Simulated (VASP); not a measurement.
# ScHg (Fm-3m) in VASP: notebook, part 3 of 3

VASP 6.6.1. Earlier steps stand in the parts before.

## Step 6: Relaxation of cell and atoms, PBEsol, target pressure 60 GPa, at which the enthalpy is minimised

This run uses another cell than the first one, of 22.67 Å³/atom.

File INCAR:

```
PREC = Accurate ; ENCUT = 500
EDIFF = 1E-7 ; ISMEAR = 1
SIGMA = 0.05 ; LREAL = False
LASPH = True ; NELM = 120
ALGO = Normal ; ISIF = 3
LWAVE = False ; LCHARG = False
GGA = PS ; IBRION = 2
NSW = 60 ; EDIFFG = -0.01
PSTRESS = 600.0 ; GGA_COMPAT = False
NELMIN = 4
```

File KPOINTS:

```
Automatic mesh
0
Gamma
  8 8 8
```

File POSCAR:

```
ScHg
1.0
    0.0000000000      2.8300000000      2.8300000000
    2.8300000000      0.0000000000      2.8300000000
    2.8300000000      2.8300000000      0.0000000000
Sc Hg
1 1
Direct
    0.0000000000      0.0000000000      0.0000000000
    0.5000000000      0.5000000000      0.5000000000
```

Potentials or basis: VASP PAW PBE potentials, release 64 (Sc_sv, Hg).

The run is started by

```
cat potpaw_PBE.64/Sc_sv/POTCAR potpaw_PBE.64/Hg/POTCAR > POTCAR
mpirun -np 1 vasp_std > vasp.out
```

OUTCAR:

```text
PREC = Accurate
   ENCUT = 500
   EDIFF = 1E-7
   ISMEAR = 1
   LREAL = False
   LASPH = True
   NELM = 120
   ISIF = 3
   GGA = PS
   IBRION = 2
   NSW = 60
   EDIFFG = -0.01
   PSTRESS = 600.0
   NELMIN = 4

 ion  position               nearest neighbor table
   1  0.000  0.000  0.000-   2 2.83   2 2.83   2 2.83   2 2.83   2 2.83   2 2.83
   2  0.500  0.500  0.500-   1 2.83   1 2.83   1 2.83   1 2.83   1 2.83   1 2.83

  LATTYP: Found a face centered cubic cell.
 ALAT       =     5.6600000000

  Lattice vectors:

 A1 = (   0.0000000000,   2.8300000000,   2.8300000000)
 A2 = (   2.8300000000,   0.0000000000,   2.8300000000)
 A3 = (   2.8300000000,   2.8300000000,   0.0000000000)

Analysis of symmetry for initial positions (statically):
=====================================================================
 Subroutine PRICEL returns:
 Original cell was already a primitive cell.

 Routine SETGRP: Setting up the symmetry group for a
 face centered cubic supercell.

 Subroutine GETGRP returns: Found 48 space group operations
 (whereof 48 operations were pure point group operations)
 out of a pool of 48 trial point group operations.

The static configuration has the point symmetry O_h .

Analysis of symmetry for dynamics (positions and initial velocities):
=====================================================================
 Subroutine PRICEL returns:
 Original cell was already a primitive cell.

 Routine SETGRP: Setting up the symmetry group for a
 face centered cubic supercell.

 Subroutine GETGRP returns: Found 48 space group operations
 (whereof 48 operations were pure point group operations)
 out of a pool of 48 trial point group operations.

The dynamic configuration has the point symmetry O_h .

 Subroutine INISYM returns: Found 48 space group operations
 (whereof 48 operations are pure point group operations),
 and found     1 'primitive' translations

----------------------------------------------------------------------------------------

                                     Primitive cell

  volume of cell :      45.3304

  direct lattice vectors                    reciprocal lattice vectors
     0.000000000  2.830000000  2.830000000    -0.176678445  0.176678445  0.176678445
     2.830000000  0.000000000  2.830000000     0.176678445 -0.176678445  0.176678445
     2.830000000  2.830000000  0.000000000     0.176678445  0.176678445 -0.176678445

  length of vectors
     4.002224382  4.002224382  4.002224382     0.306016044  0.306016044  0.306016044

  position of ions in fractional coordinates (direct lattice)
     0.000000000  0.000000000  0.000000000
     0.500000000  0.500000000  0.500000000

  ion indices of the primitive-cell ions
   primitive index   ion index
                 1           1
                 2           2

----------------------------------------------------------------------------------------

 KPOINTS: Automatic mesh

Automatic generation of k-mesh.
 Grid dimensions read from file:
 generate k-points for:    8    8    8

 Generating k-lattice:

  Cartesian coordinates                     Fractional coordinates (reciprocal lattice)
    -0.022084806  0.022084806  0.022084806     0.125000000  0.000000000  0.000000000
     0.022084806 -0.022084806  0.022084806     0.000000000  0.125000000  0.000000000
     0.022084806  0.022084806 -0.022084806     0.000000000  0.000000000  0.125000000

  Length of vectors
     0.038252005  0.038252005  0.038252005

  Shift w.r.t. Gamma in fractional coordinates (k-lattice)
     0.000000000  0.000000000  0.000000000

 Subroutine IBZKPT returns following result:
 ===========================================

 Found     29 irreducible k-points:

 Following reciprocal coordinates:
            Coordinates               Weight
  0.000000  0.000000  0.000000      1.000000
  0.125000  0.000000  0.000000      8.000000
  0.250000  0.000000  0.000000      8.000000
  0.375000  0.000000  0.000000      8.000000
  0.500000  0.000000  0.000000      4.000000
  0.125000  0.125000  0.000000      6.000000
[... 16 lines left out ...]
  0.500000  0.250000  0.125000     48.000000
 -0.375000  0.250000  0.125000     24.000000
 [... further k-points ...]
   k-points           NKPTS =     29   k-points in BZ     NKDIM =     29   number of bands    NBANDS=     15
   number of dos      NEDOS =    301   number of ions     NIONS =      2
   total plane-waves  NPLWV =  27000
   dimension x,y,z NGX =    30 NGY =   30 NGZ =   30
   dimension x,y,z NGXF=    60 NGYF=   60 NGZF=   60
   ions per type =               1   1
   NGX,Y,Z   is equivalent  to a cutoff of  12.46, 12.46, 12.46 a.u.
   NGXF,Y,Z  is equivalent  to a cutoff of  24.92, 24.92, 24.92 a.u.
 SYSTEM =  unknown system
   PREC   = accura    normal or accurate (medium, high low for compatibility)
   ISTART =      0    job   : 0-new  1-cont  2-samecut
   ICHARG =      2    charge: 1-file 2-atom 10-const
   ISPIN  =      1    spin polarized calculation?
   LNONCOLLINEAR =      F non collinear calculations
   LSORBIT =      F    spin-orbit coupling
   LASPH  =      T    aspherical Exc in radial PAW
   ENCUT  =  500.0 eV  36.75 Ry    6.06 a.u.   7.30  7.30  7.30*2*pi/ulx,y,z
   NELM   =    120;   NELMIN=  4; NELMDL= -5     # of ELM steps
   EDIFF  = 0.1E-06   stopping-criterion for ELM
   LREAL  =      F    real-space projection
   EDIFFG = -.1E-01   stopping-criterion for IOM
   NSW    =     60    number of steps for IOM
   IBRION =      2    ionic relax: 0-MD 1-quasi-New 2-CG
   NFREE  =      1    steps in history (QN), initial steepest desc. (CG)
   ISIF   =      3    stress and relaxation
   ISYM   =      2    0-nonsym 1-usesym 2-fastsym
   POTIM  = 0.5000    time-step for ionic-motion
   TEBEG  =    0.0;   TEEND  =   0.0 temperature during run
   PSTRESS=  600.0 pullay stress
   NELECT =      23.0000    total number of electrons
   NUPDOWN=      -1.0000    fix difference up-down
   EMIN   =  10.00;   EMAX   =-10.00  energy-range for DOS
   EFERMI =   0.00;   METHOD = LEGACY
   ISMEAR =     1;   SIGMA  =   0.05  broadening in eV -4-tet -1-fermi 0-gaus
   EFERMI_NEDOS =   21; number of points for ismear=-14 and -15
   IALGO  =     38    algorithm
   IMIX   =      4    mixing-type and parameters
     AMIX     =   0.40;   BMIX     =  1.00
     AMIX_MAG =   1.60;   BMIX_MAG =  1.00
  volume/ion in A,a.u.               =      22.67       152.95
  Fermi-wavevector in a.u.,A,eV,Ry     =   1.305733  2.467477 23.197095  1.704938
  Thomas-Fermi vector in A             =   2.436582
   LORBIT       =      0    0 simple, 1 ext, 2 COOP (PROOUT), +10 PAW based schemes
   GGA     = PS    functional components
   LHFCALC =     F    Hartree Fock is set to
   AEXX    =    0.0000 exact exchange contribution
   IVDW    =     0    specifies the selected vdW correction
   LEPSILON=     F    determine dielectric tensor
   LRPA    =     F    only Hartree local field effects (RPA)
 conjugate gradient relaxation of ions
 non-spin polarized calculation
 Methfessel and Paxton  Order N= 1 SIGMA  =   0.05
  energy-cutoff  :      500.00
  volume of cell :       45.33
 maximum number of plane-waves:      1174
 NGX is ok and might be reduce to    30
   NGX = 15   NGY = 15   NGZ = 15

--------------------------------------- Ionic step        1  -------------------------------------------

 number of electron      23.0000001 magnetization

 Free energy of the ion-electron system (eV)
  ---------------------------------------------------
  ext. energy  EPLUGINS =         0.00000000
  ---------------------------------------------------
  free energy    TOTEN  =        -7.57239332 eV

  energy without entropy =       -7.57171804  energy(sigma->0) =       -7.57216823

 E-fermi :   3.8869     XC(G=0): -10.7562

 val. band max:        3.8765808396   @ k =  -0.3750   0.1250   0.0000
 cond. band min:       3.8979809563   @ k =   0.5000   0.1250   0.0000
 fundamental gap:      0.0214001167
 Fermi energy:         3.8869359616

 k-point     1 :       0.0000    0.0000    0.0000
  band No.  band energies     occupation
      1     -46.0122      2.00000
      2     -24.7168      2.00000
      3     -24.7168      2.00000
      4     -24.7168      2.00000
      5      -4.3551      2.00000
      6      -4.1951      2.00000
      7      -4.1951      2.00000
      8      -3.9787      2.00000
      9      -3.9787      2.00000
     10      -3.9787      2.00000
     11       5.3296      0.00000
     12       5.3296      0.00000
[... 1159 lines left out ...]
  enthalpy is  TOTEN    =         6.5376806114 eV   P V=       12.2684606796

--------------------------------------- Ionic step        9  -------------------------------------------

 number of electron      23.0000000 magnetization

 Free energy of the ion-electron system (eV)
  ---------------------------------------------------
  ext. energy  EPLUGINS =         0.00000000
  ---------------------------------------------------
  free energy    TOTEN  =        -5.63482003 eV

  energy without entropy =       -5.63439223  energy(sigma->0) =       -5.63467743

 E-fermi :   6.5430     XC(G=0): -12.4693

 val. band max:        6.5255484127   @ k =  -0.3750   0.1250   0.0000
 cond. band min:       6.5466729583   @ k =   0.5000   0.1250   0.0000
 fundamental gap:      0.0211245456
 Fermi energy:         6.5429911388

 k-point     1 :       0.0000    0.0000    0.0000
  band No.  band energies     occupation
      1     -42.3760      2.00000
      2     -21.1588      2.00000
      3     -21.1588      2.00000
      4     -21.1588      2.00000
      5      -3.3192      2.00000
      6      -2.9074      2.00000
      7      -2.9074      2.00000
      8      -2.6257      2.00000
      9      -2.6257      2.00000
     10      -2.6257      2.00000
     11       8.8804      0.00000
     12       8.8804      0.00000
[... 446 lines left out ...]
  FREE ENERGIE OF THE ION-ELECTRON SYSTEM (eV)
  ---------------------------------------------------
  free  energy   TOTEN  =        -5.6348200312 eV

  energy  without entropy=       -5.6343922301  energy(sigma->0) =       -5.63467743

  enthalpy is  TOTEN    =         6.5357606325 eV   P V=       12.1705806637

 reached required accuracy - stopping structural energy minimisation
```

CONTCAR:

```text
ScHg
   1.00000000000000
     0.0000000000000000    2.5328737619110955    2.5328737619110955
     2.5328737619110955   -0.0000000000000000    2.5328737619110955
     2.5328737619110955    2.5328737619110955   -0.0000000000000000
  Sc              Hg
     1     1
Direct
     0.0000000000000000    0.0000000000000000    0.0000000000000000
     0.5000000000000000    0.5000000000000000    0.5000000000000000

  0.00000000E+00  0.00000000E+00  0.00000000E+00
  0.00000000E+00  0.00000000E+00  0.00000000E+00
```

Run time: 2.7 min. Hardware: 1 thread of AMD EPYC 7R43 (Zen 3), shared host; peak memory 0.18 GiB.

What came out:

* Free energy: -5.6348 eV
* Relaxed volume: 16.25 Å³/atom
* Relaxed cell: a = 3.582 Å, b = 3.582 Å, c = 3.582 Å, α = 60.00°, β = 60.00°, γ = 60.00°
* Space group after relaxing (to 0.1 Å): Fm-3m (No. 225)
* Energy change on relaxing (the run minimises the enthalpy): +968.8 meV/atom
* Ionic steps: 9
* Pressure after relaxing: 60.0 GPa
* Band gap on the k mesh: zero (an odd number of electrons rules out a gap without spin polarisation)

The path:
```tsv
step	energy change (eV)	largest force (eV/Å)	pressure (GPa)	volume (Å³)
1	0.0000	0.0000	3.06	45.33
2	85.4914	0.0000	2867.48	10.36
3	0.1979	0.0000	12.95	41.16
4	0.5031	0.0000	22.85	38.38
5	2.2953	0.0000	68.57	31.61
6	1.8891	0.0000	58.82	32.63
7	1.9736	0.0000	60.88	32.40
8	1.8416	0.0000	57.67	32.76
9	1.9376	0.0000	60.01	32.50
```

Final structure:
```
CELL_PARAMETERS angstrom
0.00000 2.53287 2.53287
2.53287 0.00000 2.53287
2.53287 2.53287 0.00000
ATOMIC_POSITIONS crystal
Sc 0.00000 0.00000 0.00000
Hg 0.50000 0.50000 0.50000
```

Caveat: the cell is relaxed towards a set pressure, so the run minimises the enthalpy, not the energy; the volume moved by over 15 % at a fixed basis, so the end points are rough; the PAW data sets were made with another functional, which shifts forces and pressure a little; spin-orbit coupling is left out, which moves the levels of the heavy elements.

## Step 7: The runs side by side

| task | cell | gap on the mesh (eV) | pressure (GPa) |
| --- | --- | --- | --- |
| single point | a = 4.053 Å, angles 60.0°, 2 atoms | none | 0.1 |
| relaxation of cell and atoms | relaxed from a = 4.002 Å, angles 60.0°, 2 atoms | none | 0.0 |
| relaxation of cell and atoms | relaxed to 20 GPa from a = 4.002 Å, angles 60.0°, 2 atoms | none | 20.0 |
| relaxation of cell and atoms | relaxed to 40 GPa from a = 4.002 Å, angles 60.0°, 2 atoms | none | 40.0 |
| relaxation of cell and atoms | relaxed to 60 GPa from a = 4.002 Å, angles 60.0°, 2 atoms | none | 60.0 |

Alike in all rows: level PBEsol; potentials or basis VASP PAW PBE potentials, release 64 (Sc_sv, Hg); no spin polarisation; k mesh 8 × 8 × 8; cutoff (eV) 500; smearing methfessel-paxton 0.05 eV.

Caveats: the PAW data sets were made with another functional, which shifts forces and pressure a little; spin-orbit coupling is left out, which moves the levels of the heavy elements; the cell is relaxed towards a set pressure, so the run minimises the enthalpy, not the energy (at least some runs); the volume moved by over 15 % at a fixed basis, so the end points are rough (at least some runs).

Total energies depend on the potentials used, so only differences within one code and one set of settings carry meaning.
